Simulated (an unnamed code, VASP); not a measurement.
# Cross-check of Ga27N27O (start site: O_i (void)) between VASP and the unnamed code, part 2 of 2

Wanted: the spread between two codes on one cell, functional and k mesh. Of the first pair: The structure shown is the start of the unnamed-code relaxation below; VASP solves that cell, so the two are compared at the walk's first step.

VASP 6.6.1 and the unnamed code.

So far: The starting structure; the unnamed code: relaxation, r2SCAN.

## Step 3: VASP: single point, r2SCAN, start cell, pair 1

Level of this step: r2SCAN; plane waves and PAW (Ga_d, N, O) (VASP).

The same cell, functional and mesh now go to VASP, with its own data sets.

Lines of VASP's logs that name or quote its potential files are left out.

The input, INCAR:

```
SYSTEM = Ga27N27O
PREC = Accurate
ENCUT = 580
EDIFF = 1E-06
NELM = 120
ISMEAR = 0
SIGMA = 0.01
LREAL = Auto
ALGO = Normal
METAGGA = R2SCAN
LASPH = .TRUE.
NELECT = 494
NBANDS = 288
LORBIT = 11
LWAVE = .FALSE.
LCHARG = .FALSE.
ISIF = 2
ISYM = 0
GGA_COMPAT = .FALSE.
EFERMI = MIDGAP
LMIXTAU = .TRUE.
KPAR = 4
```

The input, POSCAR:

```
Ga27N27O
1.0
    0.0000000000      6.7472908298      6.7472908298
    6.7472908298      0.0000000000      6.7472908298
    6.7472908298      6.7472908298      0.0000000000
Ga N O
27 27 1
Direct
    0.9986573871      0.9958143200      0.0059508329
    0.9969293602      0.9961941021      0.3348535815
    0.9984547872      0.0063659624      0.6638200595
    0.0029881623      0.3376918318      0.9962924379
    0.0051265761      0.3326611460      0.3280846425
    0.0005955724      0.3364235450      0.6604524116
    0.9959726058      0.6727003644      0.9986256706
    0.0021029922      0.6660942315      0.3276186777
    0.9942029326      0.6698714512      0.6699221382
    0.3326947151      0.9971360357      0.9972697190
    0.3340134666      0.0056948783      0.3292239887
    0.3284773928      0.9989150460      0.6721379906
    0.3310776216      0.3285023658      0.0043733108
    0.3381463105      0.3277470256      0.3340685257
    0.3275393126      0.3377786815      0.6667613882
    0.3313088996      0.6720386914      0.0011857352
    0.3340114658      0.6692940343      0.3362679270
    0.3331792058      0.6630289271      0.6644112597
    0.6666388946      0.0036879246      0.9940098180
    0.6626305450      0.9978742579      0.3336647340
    0.6646809235      0.0012810327      0.6620652070
    0.6664171018      0.3393932554      0.9963042945
    0.6718249760      0.3300755157      0.3352014248
    0.6658854811      0.3300114159      0.6728925897
    0.6629063594      0.6633366062      0.0050532874
    0.6675511125      0.6710276190      0.3274429035
    0.6659934503      0.6627395517      0.6727389725
    0.0778117489      0.0855887962      0.0876125715
    0.0871764705      0.0787467168      0.4139700023
    0.0799940322      0.0879518928      0.7526477112
    0.0891411850      0.4163135354      0.0823637982
    0.0825265301      0.4228975113      0.4133505685
    0.0835124073      0.4152780087      0.7557146459
    0.0772406308      0.7512833118      0.0842244709
    0.0786844696      0.7541543900      0.4140925700
    0.0770605585      0.7514934702      0.7533680003
    0.4229018834      0.0818075008      0.0798342644
    0.4217453452      0.0830557796      0.4172256052
    0.4115694091      0.0885963737      0.7491364501
    0.4161284241      0.4142731610      0.0895213376
    0.4110368991      0.4162111240      0.4212086853
    0.4130912792      0.4150962321      0.7489380742
    0.4151701877      0.7558030517      0.0833851711
    0.4200849751      0.7537744598      0.4143180679
    0.4215023588      0.7523289166      0.7468867323
    0.7482946307      0.0819534112      0.0801145991
    0.7533906020      0.0872337528      0.4121198523
    0.7451368448      0.0846379702      0.7551872490
    0.7520196073      0.4126250180      0.0803159392
    0.7448914130      0.4156995853      0.4175336548
    0.7561670497      0.4131317399      0.7480049589
    0.7474926792      0.7561814999      0.0828502156
    0.7536836826      0.7536657495      0.4136626196
    0.7454845399      0.7472372434      0.7531891137
    0.2561233899      0.2471701668      0.9164316695
```

The input, KPOINTS:

```
Points of the shifted mesh
8
Reciprocal
 0.2500000000  0.2500000000  0.2500000000 1
 0.2500000000  0.2500000000  0.7500000000 1
 0.2500000000  0.7500000000  0.2500000000 1
 0.2500000000  0.7500000000  0.7500000000 1
 0.7500000000  0.2500000000  0.2500000000 1
 0.7500000000  0.2500000000  0.7500000000 1
 0.7500000000  0.7500000000  0.2500000000 1
 0.7500000000  0.7500000000  0.7500000000 1
```

PAW data sets: Ga_d, N and O (PBE family, release 64).

Launch:

```sh
> mpirun -np 8 vasp_std
```

Numbers of over 12 decimals in the logs are rounded to 6 here.

What it wrote:

```text
[banner, memory and clock lines left out]
running    8 mpi-ranks, on    1 nodes
[...]
|                                                                             |
|           W    W    AA    RRRRR   N    N  II  N    N   GGGG   !!!           |
|           W    W   A  A   R    R  NN   N  II  NN   N  G    G  !!!           |
|           W    W  A    A  R    R  N N  N  II  N N  N  G       !!!           |
|           W WW W  AAAAAA  RRRRR   N  N N  II  N  N N  G  GGG   !            |
|           WW  WW  A    A  R   R   N   NN  II  N   NN  G    G                |
|           W    W  A    A  R    R  N    N  II  N    N   GGGG   !!!           |
|                                                                             |
|     For optimal performance we recommend to set                             |
|       NCORE = 2 up to number-of-cores-per-socket                            |
|     NCORE specifies how many cores store one orbital (NPAR=cpu/NCORE).      |
|     This setting can greatly improve the performance of VASP for DFT.       |
[...]
DAV:   5    -0.719810076210E+03   -0.46388E+02   -0.45922E+02  7704   0.488E+01BRMIX: very serious problems
 the old and the new charge density differ
 old charge density:   492.00000 new  494.00000
BRMIX: very serious problems
 the old and the new charge density differ
 old charge density:   492.00000 new  494.00000
BRMIX: very serious problems
 the old and the new charge density differ
 old charge density:   492.00000 new  494.00000
BRMIX: very serious problems
 the old and the new charge density differ
 old charge density:   492.00000 new  494.00000
    0.393E+01
DAV:   6    -0.611525759377E+03    0.10828E+03   -0.18414E+02  7120   0.692E+01    0.124E+01
DAV:   7    -0.573666538551E+03    0.37859E+02   -0.45315E+01  5488   0.212E+01    0.879E+00
DAV:   8    -0.589409184955E+03   -0.15743E+02   -0.13764E+01  5328   0.291E+01    0.507E+00
DAV:   9    -0.573594773299E+03    0.15814E+02   -0.36185E+00  5296   0.119E+01    0.219E+00
[...]
DAV:  20    -0.577463902010E+03   -0.16959E-06   -0.28226E-05  5816   0.263E-02    0.561E-03
DAV:  21    -0.577463895835E+03    0.61747E-05   -0.90982E-06  5272   0.215E-02    0.276E-03
DAV:  22    -0.577463895602E+03    0.23335E-06   -0.31391E-06  3592   0.126E-02
   1 F= -.57746390E+03 E0= -.57746390E+03  d E =0.000000E+00
```

OUTCAR, selected parts (step 3):

```text
  Total       44.8396766     45.1784350     44.5446300     -0.3093643     -1.5397449     -0.8506433
  in kB      116.9377595    117.8212103    116.1683049     -0.8067937     -4.0155133     -2.2183997
  external PRESSURE =     116.9757582 kB  Pullay stress =       0.0000000 kB

 POSITION                                       TOTAL-FORCE (eV/Angst)
 -----------------------------------------------------------------------------------
      6.75920      6.77838     13.45728         1.277692     -0.289933      0.760556
      8.98097      8.98593     13.44818        -0.439393     -0.608869      1.113223
      4.52194     11.21585      6.77982        -0.079790      0.278085     -0.391789
      9.00078      6.74244      2.29867        -1.334262      2.061038      0.530699
      4.45824      2.24827      2.27915         0.421111     -0.673477     -0.098486
      6.72621      4.46028      2.27397         0.970844      1.070781      0.892242
     11.27692     13.45813     11.25902        -0.686885      0.915786     -1.068032
      6.70487      2.22473      4.50852         0.904354      0.307353      0.006782
      9.03998     11.22834     11.22799        -1.252410      0.183520     -0.598532
     13.45684      8.97366      8.97275         2.699789     -1.625182      2.110594
      2.25980      4.47506      2.29211        -0.985501      0.167712      0.546573
     11.27508      6.75144      8.95630         0.052830      0.352872      1.295115
      2.24601      2.26339      4.45038        -1.574477     -1.029436     -0.075737
      4.46546      4.53563      4.49298         0.862923     -0.241489      0.161869
[...]
-----------------------------------------------------------------------------------
    total drift:                               -0.002908     -0.091257      0.042676

  FREE ENERGIE OF THE ION-ELECTRON SYSTEM (eV)
  ---------------------------------------------------
  free  energy   TOTEN  =      -577.4638956018 eV

  energy  without entropy=     -577.4638956018  energy(sigma->0) =     -577.46389560

[... 2 further parts left out ...]
```

The run ends at a pressure of 11.70 GPa, with forces up to 5.7 eV/Å.

## Step 4: Comparison

Known differences besides the potentials themselves: VASP keeps PBE cores, the unnamed code makes them for the functional; fixed occupations in the unnamed code, narrow Gaussian smearing in VASP; the cutoff is 500 eV in the unnamed code and 580 eV in VASP (PREC = Accurate, projectors in real space). Total energies have different zeros and are not compared.

Forces on 10 of the 55 atoms, those with the largest forces and the largest differences (eV/Å; atoms numbered as in POSCAR):

| atom | unnamed code x, y, z | VASP x, y, z |
| --- | --- | --- |
| Ga4 | -1.376, 2.081, 0.584 | -1.334, 2.061, 0.531 |
| Ga10 | 2.721, -1.659, 2.130 | 2.700, -1.625, 2.111 |
| Ga13 | -1.618, -1.098, -0.161 | -1.574, -1.029, -0.076 |
| Ga15 | 0.876, 1.694, -1.384 | 0.836, 1.648, -1.351 |
| N28 | -0.656, 0.030, -3.502 | -0.662, 0.029, -3.496 |
| N31 | 4.698, -1.035, -0.361 | 4.712, -1.057, -0.354 |
| N33 | -0.219, -5.609, 0.283 | -0.225, -5.650, 0.281 |
| N37 | 0.319, 3.948, -0.783 | 0.310, 3.946, -0.800 |
| N39 | -5.028, 0.243, -0.070 | -5.038, 0.241, -0.061 |
| N42 | 0.633, 0.689, 5.028 | 0.638, 0.705, 5.030 |

The forces differ by 18 meV/Å r.m.s., which is 1.5 % of the r.m.s. force of 1.189 eV/Å (both taken over all components). The cell carries a charge of -2 e against a uniform background, so its pressure also hangs on how the neutralising background is counted, and in a defect's cell a gap may be the spacing between its levels.

## Step 5: unnamed code: relaxation, r2SCAN

This run makes the geometry at which the two programs are then compared.

The structure compared here is the end of the unnamed-code relaxation.

This is the run of step 2 again, met here at its other cell.

## Step 6: VASP: single point, r2SCAN, relaxed atoms in a fixed cell, pair 2

The same cell, functional and mesh now go to VASP, with its own data sets.

INCAR is that of step 3.

The input, POSCAR:

```
Ga27N27O
1.0
    0.0000000000      6.7472908300      6.7472908300
    6.7472908300      0.0000000000      6.7472908300
    6.7472908300      6.7472908300      0.0000000000
Ga N O
27 27 1
Direct
    0.9978030271      0.9990524098      0.0013839531
    0.9978030271      0.9990524098      0.3348842954
    0.9994345438      0.0006839265      0.6665026075
    0.0101721572      0.3304380554      0.9962567364
    0.9978030271      0.3355652721      0.3348842954
    0.9978030271      0.3355652721      0.6648710908
    0.9978030271      0.6690656144      0.0013839531
    0.0008649786      0.6668737816      0.3326924626
    0.9978030271      0.6690656144      0.6648710908
    0.3291886727      0.0114215398      0.9962567364
    0.3343158894      0.9990524098      0.3348842954
    0.3343158894      0.9990524098      0.6648710908
    0.3291886727      0.3304380554      0.9962567364
    0.3333019305      0.3345513132      0.3326352208
    0.3291886727      0.3304380554      0.6772402208
    0.3333019305      0.6668165398      0.0003699942
    0.3333019305      0.6668165398      0.3326352208
    0.3343158894      0.6690656144      0.6648710908
    0.6678162317      0.9990524098      0.0013839531
    0.6656243989      0.0021143613      0.3326924626
    0.6678162317      0.9990524098      0.6648710908
    0.6655671571      0.3345513132      0.0003699942
    0.6655671571      0.3345513132      0.3326352208
    0.6678162317      0.3355652721      0.6648710908
    0.6655671571      0.6668165398      0.0003699942
    0.6656243989      0.6668737816      0.3326924626
    0.6656243989      0.6668737816      0.6679330423
    0.0703673415      0.0716167242      0.0955698098
    0.0826097825      0.0838591652      0.4169768913
    0.0826097825      0.0838591652      0.7496778462
    0.0703673415      0.4297511288      0.0955698098
    0.0832141948      0.4170368886      0.4164363010
    0.0703673415      0.4297511288      0.7374354052
    0.0832141948      0.7506176200      0.0828555696
    0.0832141948      0.7506176200      0.4164363010
    0.0826097825      0.7511582103      0.7496778462
    0.4285017461      0.0716167242      0.0955698098
    0.4157875059      0.0844635775      0.4164363010
    0.4285017461      0.0716167242      0.7374354052
    0.4156969067      0.4169462894      0.0827649704
    0.4156969067      0.4169462894      0.4177155189
    0.4285017461      0.4297511288      0.7374354052
    0.4156969067      0.7518968379      0.0827649704
    0.4157875059      0.7506176200      0.4164363010
    0.4157875059      0.7506176200      0.7502822585
    0.7493682373      0.0844635775      0.0828555696
    0.7493682373      0.0844635775      0.4164363010
    0.7499088276      0.0838591652      0.7496778462
    0.7506474552      0.4169462894      0.0827649704
    0.7493682373      0.4170368886      0.4164363010
    0.7493682373      0.4170368886      0.7502822585
    0.7493682373      0.7506176200      0.0828555696
    0.7494345438      0.7506839265      0.4165026075
    0.7493682373      0.7506176200      0.7502822585
    0.2494345438      0.2506839265      0.9165026075
```

KPOINTS is that of step 3.

Launch:

```sh
> mpirun -np 8 vasp_std
```

What it wrote:

```text
[banner, memory and clock lines left out]
running    8 mpi-ranks, on    1 nodes
[...]
[... a notice as in an earlier step ...]

 [... a notice as in an earlier step ...]

 LDA part: xc-table for (None), standard interpolation
 POSCAR, INCAR and KPOINTS ok, starting setup
[...]
entering main loop
       N       E                     dE             d eps       ncg     rms          rms(c)
DAV:   1     0.998765151861E+04    0.99877E+04   -0.18928E+05  4784   0.353E+03
DAV:   2     0.206946754853E+04   -0.79182E+04   -0.75100E+04  4608   0.104E+03
DAV:   3    -0.314252849552E+03   -0.23837E+04   -0.22384E+04  5464   0.360E+02
DAV:   4    -0.675067097517E+03   -0.36081E+03   -0.34955E+03  5000   0.139E+02
DAV:   5    -0.722227995122E+03   -0.47161E+02   -0.46728E+02  7608   0.492E+01BRMIX: very serious problems
 the old and the new charge density differ
 old charge density:   492.00000 new  494.00000
BRMIX: very serious problems
 the old and the new charge density differ
 old charge density:   492.00000 new  494.00000
BRMIX: very serious problems
 the old and the new charge density differ
 old charge density:   492.00000 new  494.00000
BRMIX: very serious problems
 the old and the new charge density differ
 old charge density:   492.00000 new  494.00000
    0.390E+01
DAV:   6    -0.616154150219E+03    0.10607E+03   -0.18367E+02  7440   0.613E+01    0.124E+01
DAV:   7    -0.577745958430E+03    0.38408E+02   -0.39145E+01  5320   0.171E+01    0.853E+00
DAV:   8    -0.607971860677E+03   -0.30226E+02   -0.17335E+01  5304   0.325E+01    0.452E+00
DAV:   9    -0.576690933359E+03    0.31281E+02   -0.64040E+00  5024   0.134E+01    0.160E+00
[...]
DAV:  20    -0.581669724417E+03   -0.15389E-04   -0.87228E-05  5792   0.413E-02    0.413E-03
DAV:  21    -0.581669733457E+03   -0.90397E-05   -0.54137E-05  4984   0.301E-02    0.560E-03
DAV:  22    -0.581669733050E+03    0.40690E-06   -0.63430E-06  4856   0.180E-02
   1 F= -.58166973E+03 E0= -.58166973E+03  d E =0.000000E+00
```

From OUTCAR (step 6):

```text
  Total       41.3576872     41.3672888     41.3574093     -0.0394390     -0.0969915     -0.0611169
  in kB      107.8570509    107.8820908    107.8563261     -0.1028532     -0.2529448     -0.1593873
  external PRESSURE =     107.8651559 kB  Pullay stress =       0.0000000 kB

 POSITION                                       TOTAL-FORCE (eV/Angst)
 -----------------------------------------------------------------------------------
      6.75024      6.74181     13.47336        -0.005330     -0.008632     -0.000327
      9.00046      8.99203     13.47336         0.015758      0.005882     -0.002380
      4.50170     11.24056      6.74809         0.002527     -0.004339      0.006327
      8.95160      6.79067      2.29820         0.049646     -0.044203     -0.046633
      4.52372      8.99203      8.99662        -0.003792      0.008127     -0.023261
      6.75024     11.21855      8.99662        -0.012988     -0.000325     -0.016130
      4.52372      6.74181     11.24685        -0.004003     -0.008143      0.006799
      6.74436      2.25061      4.50543        -0.000965     -0.001556     -0.000068
      9.00046     11.21855     11.24685         0.007564     -0.002716      0.012192
      6.79910      8.94317      2.29820        -0.057792      0.065524     -0.050375
      9.00046      4.51529      8.99662         0.012493     -0.002850     -0.018196
     11.22698      6.74181      8.99662        -0.001775     -0.011060     -0.011289
      8.95160      8.94317      4.45069         0.060635      0.072029      0.065337
      4.50170      4.49327      4.50620         0.001885      0.004295     -0.002771
[...]
-----------------------------------------------------------------------------------
    total drift:                                0.008459      0.095347     -0.070261

  FREE ENERGIE OF THE ION-ELECTRON SYSTEM (eV)
  ---------------------------------------------------
  free  energy   TOTEN  =      -581.6697330501 eV

  energy  without entropy=     -581.6697330501  energy(sigma->0) =     -581.66973305

[... 2 parts as in an earlier step ...]
```

The run ends at a pressure of 10.79 GPa, with forces up to 0.11 eV/Å.

## Step 7: Differences

Both answers:

```
              quantity  unnamed  VASP  difference
gap on the k mesh (eV)   2.286  2.259      +0.027
```

The largest component of a force difference here is 72 meV/Å. A gap on the mesh is an upper bound, since the band edges may lie between its points. The cell carries a charge of -2 e against a uniform background, so its pressure also hangs on how the neutralising background is counted, and in a defect's cell a gap may be the spacing between its levels.

## Step 8: What came out

- r.m.s. force difference (single point, r2SCAN, start cell, pair 1): 1.5 % of the r.m.s. force
- r.m.s. force difference (single point, r2SCAN, relaxed atoms in a fixed cell, pair 2): 17 meV/Å

**Reading.** The r.m.s. force difference is 17 meV/Å (single point, r2SCAN, relaxed atoms in a fixed cell, pair 2), beyond the 12 meV/Å picked in this series as the mark of a large difference. What causes the difference of the single point, r2SCAN, relaxed atoms in a fixed cell, pair 2 pair stays open here. How closely two codes agree says nothing of how well the functional describes the real material.

[Lines on the potential files, build, host, timing and source positions are cut from VASP's logs without a mark.]

[Logs are printed without paths, hosts, clocks, repeated set-up lines and the standing remarks that a program may print on its own settings, such as how far it seeks lower states.]

[Hosts, paths, dates, database ids (printed as entryN), source tags and the programs' standing remarks are cut or masked in the printed files.]

[VASP runs that did not converge can be left out without a line of their own.]
